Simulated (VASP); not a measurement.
## K(110): what the settings do to the work function

How far does the level below the vacuum of K(110) depend on the numerical settings, and how far on the functional?

Method: PBE; plane waves and PAW (K_pv), in the first sound run; inputs show where later runs differ, in VASP 6.6.1.

### Step 1. The starting structure

The cell holds 7 atoms: 7 K. Cell: a = 4.529 Å, b = 4.529 Å, c = 40.189 Å, α = 90.0°, β = 90.0°, γ = 70.5°. Vacuum lies along c.

### Step 2. The base run

The base run sets the number that all others are held against.

The input, INCAR:

```
SYSTEM = K
PREC = Normal
ENCUT = 350
EDIFF = 1E-06
NELM = 120
ISMEAR = 1
SIGMA = 0.1
LREAL = .FALSE.
ALGO = Normal
GGA = PE
NBANDS = 31
LORBIT = 11
LWAVE = .FALSE.
LCHARG = .FALSE.
KPAR = 4
IDIPOL = 3
LDIPOL = .TRUE.
DIPOL = 0.5 0.5 0.5
LVHAR = .TRUE.
LVACPOTAV = .TRUE.
NEDOS = 1500
```

The input, POSCAR:

```
K
1.0
    3.6981684656     -2.6150000000      0.0000000000
    3.6981684656      2.6150000000      0.0000000000
    0.0000000000      0.0000000000     40.1890107936
K
7
Direct
    0.0000000000      0.0000000000      0.2239418145
    0.5000000000      0.5000000000      0.3159612097
    0.0000000000      0.0000000000      0.4079806048
    0.5000000000      0.5000000000      0.5000000000
    0.0000000000      0.0000000000      0.5920193952
    0.5000000000      0.5000000000      0.6840387903
    0.0000000000      0.0000000000      0.7760581855
```

The input, KPOINTS:

```
Automatic mesh
0
Gamma
6 6 1
0 0 0
```

PAW data sets: K_pv (PBE family, release 64).

The run is started by

```console
$ mpirun -np 4 vasp_std
```

The runs that follow: another mesh, mesh points along a 3, k-mesh 3×3×1; another mesh, mesh points along a 3, k-mesh 3×3×1 (run 2); another mesh, mesh points along a 9, k-mesh 9×9×1; side by side; another vacuum, vacuum width 5; another vacuum, vacuum width 8; another vacuum, vacuum width 24; the series together; A lower cutoff, ENCUT 210; A lower cutoff, ENCUT 280; another smearing width, SIGMA 0.02; another smearing width, SIGMA 0.4; all levels side by side; another level, functional LDA, disp none; another level, functional PBEsol, disp none; another level, functional RPBE, disp none; another level, functional optB88-vdW, disp nonlocal; another level, functional r2SCAN, disp none; all runs together.

**Question.** What will these runs give for the highest filled level below the vacuum?

The base run puts the highest filled level 2.37 eV below the vacuum at the upper face. Among the meshes tried the largest shift is -0.02 eV (mesh 3 x 3, at 0.29 times the cost). The vacuum widths shift it by about 0.01 eV or less. The lower cutoffs shift it by about 0.01 eV or less. The smearing widths shift it by about 0.01 eV or less. With vacuum 5 A and vacuum 8 A no flat vacuum forms, so no level is given there, and the line on vacuum widths holds for the others alone. The functionals span 0.23 eV, from RPBE to optB88-vdW. The program warns that it found no field-free region at its default tolerance, also in runs whose level could not be checked against a flat part of the potential; that adds doubt to those levels. The thickness of the slab was not varied, and the small cell can't reconstruct.

| Property | Result |
| --- | --- |
| highest filled level below the vacuum | 2.37 eV |

Costs come from a shared host, and the base run also writes a finer density of states, so small ratios mean little. All runs hold the atoms as cut and share one family of PAW data sets, so relaxation and each functional's own lattice are left out. LASPH is on in the runs with optB88-vdW and r2SCAN and off in those with LDA, PBE, PBEsol and RPBE, so these rows differ in more than the functional.

Wall times in the study that this comes from, which may hold more runs than are used here (VASP, SCF, K, 7 atoms), all on 4 MPI ranks of AMD EPYC 7R43 (Zen 3), shared host:

| level | k-mesh | cutoff | runs | wall time |
| --- | --- | --- | --- | --- |
| PBE | 6×6×1 | 350 eV | 6 | 38 s to 1.7 min each |
| PBE | 3×3×1 | 350 eV | 2 | 26 to 28 s each |
| PBE | 9×9×1 | 350 eV | 1 | 2.1 min |
| PBE | 6×6×1 | 210 eV | 1 | 36 s |
| PBE | 6×6×1 | 280 eV | 1 | 62 s |
| LDA | 6×6×1 | 350 eV | 1 | 76 s |
| PBEsol | 6×6×1 | 350 eV | 1 | 89 s |
| RPBE | 6×6×1 | 350 eV | 1 | 89 s |
| optB88-vdW | 6×6×1 | 350 eV | 1 | 7.5 min |
| r2SCAN | 6×6×1 | 350 eV | 1 | 5.2 min |

[Lines on the potential files, build, host, timing and source positions are cut from VASP's logs without a mark.]

[Logs are printed without paths, hosts, clocks, repeated set-up lines and the standing remarks that a program may print on its own settings, such as how far it seeks lower states.]

[Hosts, paths, dates, database ids (printed as entryN), source tags and the programs' standing remarks are cut or masked in the printed files.]

[Runs that stopped without an error message from VASP are left out.]

[In band tables of VASP the shares of atoms and orbitals are scaled to a sum of 1 inside the atoms' spheres.]
